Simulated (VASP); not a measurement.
Given:

```
I
1.0
    2.39500    -3.63500     0.00000
    2.39500     3.63500     0.00000
    0.00000     0.00000     9.79000
I
4
Direct
  0.84600   0.84600   0.88300
  0.65400   0.65400   0.38300
  0.34600   0.34600   0.61700
  0.15400   0.15400   0.11700
```

Level of theory: PBE GGA, VASP's PBE PAW potentials (set 64) (plane waves; VASP). Run with 300 eV cut-off, 3×3×2 Γ-centred mesh, Fermi-Dirac smearing of 0.010 eV, potentials I.

Energy and stress use the plane-wave basis of the starting cell.

**Question.** The ions, cell shape and volume are relaxed. Which structure does the run end with?

**Answer.** 
```
I
1.0
    2.25372    -4.43865     0.00000
    2.25372     4.43865     0.00000
    0.00000     0.00000     9.79081
I
4
Cartesian
  3.74574   0.00000   8.59742
  3.01542   0.00000   3.70202
  1.49202   0.00000   6.08879
  0.76170   0.00000   1.19339
```
Space group Cmce (64), at a tolerance of 0.03 Å.

**Question.** How do energy and volume change from the first to the last step?

**Answer.** The energy (σ→0) changes by -46.4 meV/atom and the volume by +14.9 %, in 19 ionic steps.

The structure is a typed I crystal (Cmce). This run relaxes it. Solid iodine consists of I₂ molecules in layers held together largely by dispersion, which plain PBE lacks. The cell grows along the stacking direction of the layers (the second Cartesian axis), so the larger volume shouldn't be read as that of real iodine. Symmetry was kept, so distortions that lower it aren't found. The k-mesh is coarse (spacing up to 0.52 per Å, 2π included), so the numbers may not be converged in it. The run is one of a series of settings (EDIFFG = -0.01, IBRION = 2, ISIF = 3, NSW = 50 against the base run), some of them coarse on purpose.
